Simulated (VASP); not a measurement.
Given:

```
Na
1.0
   -1.57125     1.57125     1.57125
    1.57125    -1.57125     1.57125
    1.57125     1.57125    -1.57125
Na
1
Cartesian
  0.00000   0.00000   0.00000
```

All values below come from LDA (Ceperley-Alder, Perdew-Zunger), VASP's LDA PAW potentials (set 64) (plane waves; VASP). Run with 500 eV cut-off, 16×16×16 Γ-centred mesh, first-order Methfessel-Paxton smearing of 0.10 eV, potentials Na_pv.

**Question.** The ions, cell shape and volume at an external pressure of 30.0 GPa are relaxed. What does this cell relax into?

**Answer.** 
```
Na
1.0
   -1.57056     1.57056     1.57056
    1.57056    -1.57056     1.57056
    1.57056     1.57056    -1.57056
Na
1
Cartesian
  0.00000   0.00000   0.00000
```
Space group Im-3m (229), at a tolerance of 0.03 Å.

**Question.** How do energy and volume change from the first to the last step?

**Answer.** The energy (σ→0) changes by +3.8 meV/atom and the volume by -0.1 %, in 3 ionic steps.

The compound is Na in the bcc structure. This run relaxes it under an external pressure of 30 GPa. Symmetry was kept, so distortions that lower it aren't found.
